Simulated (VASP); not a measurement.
# HfHgO3 (Pm-3m) in VASP: a series of runs

HfHgO3 is run at these levels: PBEsol; tasks: single point.

All numbers are computed with VASP 6.6.1; they aren't measurements. Logs are shortened: lines on timing, memory, paths and dates and some standing lists are left out, and cuts for length are marked.

### 1 The cell of the first run

It takes space group Pm-3m (No. 221, cubic). Conventional cell: a = 4.109 Å, b = 4.109 Å, c = 4.109 Å, α = 90.00°, β = 90.00°, γ = 90.00°. Hf (site symmetry m-3m) has 12 O at 2.91 Å and 8 Hg at 3.56 Å within 3.8 Å. Hg (site symmetry m-3m) has 6 O at 2.05 Å within 2.7 Å. O (site symmetry 4/mmm) has 2 Hg at 2.05 Å within 2.7 Å.

### 2 Single point, PBEsol

INCAR

```
SYSTEM = HfHgO3
PREC = Accurate ; ENCUT = 600
EDIFF = 1E-6 ; ISMEAR = -1
SIGMA = 0.01 ; LREAL = .False.
LASPH = .True. ; NELM = 120
ALGO = Normal ; ISIF = 2
LWAVE = .False. ; LCHARG = .False.
GGA = PS ; NBANDS = 28
GGA_COMPAT = .False.
```

KPOINTS

```
Automatic mesh
0
Gamma
  4 4 4
  0 0 0
```

POSCAR

```
HfHgO3
1.0
    4.1090369113      0.0000000000      0.0000000000
    0.0000000000      4.1090369113      0.0000000000
    0.0000000000      0.0000000000      4.1090369113
Hf Hg O
1 1 3
Direct
    0.0000000000      0.0000000000      0.0000000000
    0.5000000000      0.5000000000      0.5000000000
    0.5000000000      0.5000000000      0.0000000000
    0.0000000000      0.5000000000      0.5000000000
    0.5000000000      0.0000000000      0.5000000000
```

Potentials or basis: VASP PAW PBE potentials, release 64 (Hf_pv, Hg, O).

Run with:

```
$ cat potpaw_PBE.64/Hf_pv/POTCAR potpaw_PBE.64/Hg/POTCAR potpaw_PBE.64/O/POTCAR > POTCAR
$ mpirun -np 1 vasp_std > vasp.out
```

OUTCAR:

```text
SYSTEM = HfHgO3
   PREC = Accurate
   ENCUT = 600
   EDIFF = 1E-6
   ISMEAR = -1
   LREAL = .False.
   LASPH = .True.
   NELM = 120
   ISIF = 2
   GGA = PS

 ion  position               nearest neighbor table
   1  0.000  0.000  0.000-   3 2.91   4 2.91   5 2.91   4 2.91   5 2.91   3 2.91   4 2.91   4 2.91
                             3 2.91   5 2.91   5 2.91   3 2.91   2 3.56   2 3.56   2 3.56   2 3.56
   2  0.500  0.500  0.500-   3 2.05   4 2.05   5 2.05   3 2.05   5 2.05   4 2.05   1 3.56   1 3.56
                             1 3.56   1 3.56   1 3.56   1 3.56   1 3.56   1 3.56
   3  0.500  0.500  0.000-   2 2.05   2 2.05   1 2.91   1 2.91   1 2.91   1 2.91
   4  0.000  0.500  0.500-   2 2.05   2 2.05   1 2.91   1 2.91   1 2.91   1 2.91
   5  0.500  0.000  0.500-   2 2.05   2 2.05   1 2.91   1 2.91   1 2.91   1 2.91

  LATTYP: Found a simple cubic cell.
 ALAT       =     4.1090369113

  Lattice vectors:

 A1 = (   4.1090369113,   0.0000000000,   0.0000000000)
 A2 = (   0.0000000000,   4.1090369113,   0.0000000000)
 A3 = (   0.0000000000,   0.0000000000,   4.1090369113)

Analysis of symmetry for initial positions (statically):
=====================================================================
 Subroutine PRICEL returns:
 Original cell was already a primitive cell.

 Routine SETGRP: Setting up the symmetry group for a
 simple cubic supercell.

 Subroutine GETGRP returns: Found 48 space group operations
 (whereof 48 operations were pure point group operations)
 out of a pool of 48 trial point group operations.

The static configuration has the point symmetry O_h .

Analysis of symmetry for dynamics (positions and initial velocities):
=====================================================================
 Subroutine PRICEL returns:
 Original cell was already a primitive cell.

 Routine SETGRP: Setting up the symmetry group for a
 simple cubic supercell.

 Subroutine GETGRP returns: Found 48 space group operations
 (whereof 48 operations were pure point group operations)
 out of a pool of 48 trial point group operations.

The dynamic configuration has the point symmetry O_h .

 Subroutine INISYM returns: Found 48 space group operations
 (whereof 48 operations are pure point group operations),
 and found     1 'primitive' translations

----------------------------------------------------------------------------------------

                                     Primitive cell

  volume of cell :      69.3777

  direct lattice vectors                    reciprocal lattice vectors
     4.109036911  0.000000000  0.000000000     0.243366030  0.000000000  0.000000000
     0.000000000  4.109036911  0.000000000     0.000000000  0.243366030  0.000000000
     0.000000000  0.000000000  4.109036911     0.000000000  0.000000000  0.243366030

  length of vectors
     4.109036911  4.109036911  4.109036911     0.243366030  0.243366030  0.243366030

  position of ions in fractional coordinates (direct lattice)
     0.000000000  0.000000000  0.000000000
     0.500000000  0.500000000  0.500000000
     0.500000000  0.500000000  0.000000000
     0.000000000  0.500000000  0.500000000
     0.500000000  0.000000000  0.500000000

  ion indices of the primitive-cell ions
   primitive index   ion index
                 1           1
                 2           2
                 3           3
                 4           4
                 5           5

----------------------------------------------------------------------------------------

 KPOINTS: Automatic mesh

Automatic generation of k-mesh.
 Grid dimensions read from file:
 generate k-points for:    4    4    4

 Generating k-lattice:

  Cartesian coordinates                     Fractional coordinates (reciprocal lattice)
     0.060841507  0.000000000  0.000000000     0.250000000  0.000000000  0.000000000
     0.000000000  0.060841507  0.000000000     0.000000000  0.250000000  0.000000000
     0.000000000  0.000000000  0.060841507     0.000000000  0.000000000  0.250000000

  Length of vectors
     0.060841507  0.060841507  0.060841507

  Shift w.r.t. Gamma in fractional coordinates (k-lattice)
     0.000000000  0.000000000  0.000000000

 Subroutine IBZKPT returns following result:
 ===========================================

 Found     10 irreducible k-points:

 Following reciprocal coordinates:
            Coordinates               Weight
  0.000000  0.000000  0.000000      1.000000
  0.250000  0.000000  0.000000      6.000000
  0.500000  0.000000  0.000000      3.000000
  0.250000  0.250000  0.000000     12.000000
  0.500000  0.250000  0.000000     12.000000
  0.500000  0.500000  0.000000      3.000000
  0.250000  0.250000  0.250000      8.000000
  0.500000  0.250000  0.250000     12.000000
  0.500000  0.500000  0.250000      6.000000
  0.500000  0.500000  0.500000      1.000000
   k-points           NKPTS =     10   k-points in BZ     NKDIM =     10   number of bands    NBANDS=     28
   number of dos      NEDOS =    301   number of ions     NIONS =      5
   total plane-waves  NPLWV =  46656
   dimension x,y,z NGX =    36 NGY =   36 NGZ =   36
   dimension x,y,z NGXF=    72 NGYF=   72 NGZF=   72
   ions per type =               1   1   3
   NGX,Y,Z   is equivalent  to a cutoff of  14.57, 14.57, 14.57 a.u.
   NGXF,Y,Z  is equivalent  to a cutoff of  29.13, 29.13, 29.13 a.u.
 SYSTEM =  HfHgO3
   PREC   = accura    normal or accurate (medium, high low for compatibility)
   ISTART =      0    job   : 0-new  1-cont  2-samecut
   ICHARG =      2    charge: 1-file 2-atom 10-const
   ISPIN  =      1    spin polarized calculation?
   LNONCOLLINEAR =      F non collinear calculations
   LSORBIT =      F    spin-orbit coupling
   LASPH  =      T    aspherical Exc in radial PAW
   ENCUT  =  600.0 eV  44.10 Ry    6.64 a.u.   8.21  8.21  8.21*2*pi/ulx,y,z
   NELM   =    120;   NELMIN=  2; NELMDL= -5     # of ELM steps
   EDIFF  = 0.1E-05   stopping-criterion for ELM
   LREAL  =      F    real-space projection
   EDIFFG = 0.1E-04   stopping-criterion for IOM
   NSW    =      0    number of steps for IOM
   IBRION =     -1    ionic relax: 0-MD 1-quasi-New 2-CG
   NFREE  =      0    steps in history (QN), initial steepest desc. (CG)
   ISIF   =      2    stress and relaxation
   ISYM   =      2    0-nonsym 1-usesym 2-fastsym
   POTIM  = 0.5000    time-step for ionic-motion
   TEBEG  =    0.0;   TEEND  =   0.0 temperature during run
   PSTRESS=    0.0 pullay stress
   NELECT =      40.0000    total number of electrons
   NUPDOWN=      -1.0000    fix difference up-down
   EMIN   =  10.00;   EMAX   =-10.00  energy-range for DOS
   EFERMI =   0.00;   METHOD = LEGACY
   ISMEAR =    -1;   SIGMA  =   0.01  broadening in eV -4-tet -1-fermi 0-gaus
   EFERMI_NEDOS =   21; number of points for ismear=-14 and -15
   IALGO  =     38    algorithm
   IMIX   =      4    mixing-type and parameters
     AMIX     =   0.40;   BMIX     =  1.00
     AMIX_MAG =   1.60;   BMIX_MAG =  1.00
  volume/ion in A,a.u.               =      13.88        93.64
  Fermi-wavevector in a.u.,A,eV,Ry     =   1.362557  2.574860 25.260066  1.856562
  Thomas-Fermi vector in A             =   2.489037
   LORBIT       =      0    0 simple, 1 ext, 2 COOP (PROOUT), +10 PAW based schemes
   GGA     = PS    functional components
   LHFCALC =     F    Hartree Fock is set to
   AEXX    =    0.0000 exact exchange contribution
   IVDW    =     0    specifies the selected vdW correction
   LEPSILON=     F    determine dielectric tensor
   LRPA    =     F    only Hartree local field effects (RPA)
 non-spin polarized calculation
  energy-cutoff  :      600.00
  volume of cell :       69.38
 maximum number of plane-waves:      2360
 NGX is ok and might be reduce to    36
   NGX = 17   NGY = 17   NGZ = 17

 number of electron      39.9999990 magnetization

 Free energy of the ion-electron system (eV)
  ---------------------------------------------------
  ext. energy  EPLUGINS =         0.00000000
  ---------------------------------------------------
  free energy    TOTEN  =       -26.74278703 eV

  energy without entropy =      -26.73824218  energy(sigma->0) =      -26.74051460

 E-fermi :   4.7240     XC(G=0): -11.3445

 val. band max:        4.7171698019   @ k =   0.5000   0.2500   0.0000
 cond. band min:       4.8035520673   @ k =   0.2500   0.2500   0.2500
 fundamental gap:      0.0863822654
 Fermi energy:         4.7240395418

 k-point     1 :       0.0000    0.0000    0.0000
  band No.  band energies     occupation
      1     -29.2061      2.00000
      2     -29.2061      2.00000
      3     -29.2061      2.00000
      4     -15.3794      2.00000
      5     -14.2747      2.00000
      6     -14.2747      2.00000
[... 20 lines left out ...]
     27       7.6293      0.00000
     28      13.8569      0.00000

 k-point     2 :       0.2500    0.0000    0.0000
  band No.  band energies     occupation
      1     -29.2176      2.00000
      2     -29.2052      2.00000
      3     -29.2052      2.00000
      4     -15.1685      2.00000
      5     -14.2602      2.00000
      6     -14.2002      2.00000
[... 20 lines left out ...]
     27       8.9494      0.00000
     28      11.9610      0.00000

 k-point     3 :       0.5000    0.0000    0.0000
  band No.  band energies     occupation
      1     -29.2290      2.00000
      2     -29.2043      2.00000
      3     -29.2043      2.00000
      4     -14.9478      2.00000
      5     -14.2457      2.00000
      6     -14.1080      2.00000
[... 20 lines left out ...]
     27       8.2691      0.00000
     28      11.2732      0.00000

 k-point     4 :       0.2500    0.2500    0.0000
  band No.  band energies     occupation
      1     -29.2167      2.00000
      2     -29.2158      2.00000
      3     -29.2042      2.00000
      4     -14.9641      2.00000
      5     -14.2119      2.00000
      6     -14.1584      2.00000
[... 144 lines left out ...]
     27      10.0473      0.00000
     28      11.1661      0.00000

 k-point     9 :       0.5000    0.5000    0.2500
  band No.  band energies     occupation
      1     -29.2241      2.00000
      2     -29.2241      2.00000
      3     -29.2125      2.00000
      4     -14.3505      2.00000
      5     -14.0324      2.00000
      6     -14.0324      2.00000
[... 20 lines left out ...]
     27      11.0008      0.00000
     28      11.0008      0.00000

 k-point    10 :       0.5000    0.5000    0.5000
  band No.  band energies     occupation
      1     -29.2227      2.00000
      2     -29.2227      2.00000
      3     -29.2227      2.00000
      4     -14.0360      2.00000
      5     -14.0360      2.00000
      6     -14.0360      2.00000
[... 20 lines left out ...]
     27      12.0589      0.00000
     28      12.0589      0.00000

------------------------ aborting loop because EDIFF is reached ----------------------------------------

  FORCE on cell =-STRESS in cart. coord.  units (eV):
  Direction    XX          YY          ZZ          XY          YZ          ZX
  --------------------------------------------------------------------------------------
  -------------------------------------------------------------------------------------
  Total        1.4886154      1.4886154      1.4886154      0.0000000      0.0000000      0.0000000
  in kB       34.3773957     34.3773957     34.3773957      0.0000000      0.0000000      0.0000000
  external PRESSURE =      34.3773957 kB  Pullay stress =       0.0000000 kB

 VOLUME and BASIS-vectors are now :
 -----------------------------------------------------------------------------
  energy-cutoff  :      600.00
  volume of cell :       69.38
      direct lattice vectors                 reciprocal lattice vectors
     4.109036911  0.000000000  0.000000000     0.243366030  0.000000000  0.000000000
     0.000000000  4.109036911  0.000000000     0.000000000  0.243366030  0.000000000
     0.000000000  0.000000000  4.109036911     0.000000000  0.000000000  0.243366030

 POSITION                                       TOTAL-FORCE (eV/Angst)
 -----------------------------------------------------------------------------------
      0.00000      0.00000      0.00000         0.000000      0.000000      0.000000
      2.05452      2.05452      2.05452         0.000000      0.000000      0.000000
      2.05452      2.05452      0.00000         0.000000      0.000000      0.000000
      0.00000      2.05452      2.05452         0.000000      0.000000      0.000000
      2.05452      0.00000      2.05452         0.000000      0.000000      0.000000
 -----------------------------------------------------------------------------------
    total drift:                                0.000000      0.000000      0.000000

  FREE ENERGIE OF THE ION-ELECTRON SYSTEM (eV)
  ---------------------------------------------------
  free  energy   TOTEN  =       -26.7427870323 eV

  energy  without entropy=      -26.7382421756  energy(sigma->0) =      -26.74051460
```

Wall time 76 s (1 thread of Intel Xeon 8259CL, shared host); peak memory 0.21 GiB.

Results:

- Free energy: -26.7428 eV
- Pressure: 3.4 GPa
- Band gap on the k mesh: zero (bands 20 and 21 overlap by 1.97 eV)

Caveat: the k points lie up to 0.38 Å⁻¹ apart, too coarse for converged energies and pressures of a metal; the PAW data sets were made with another functional, which shifts forces and pressure a little; spin-orbit coupling is left out, which moves the levels of the heavy elements.

[end of part 1 of 2]

The gap in the log of VASP goes by the Fermi energy; the results here count the filled bands.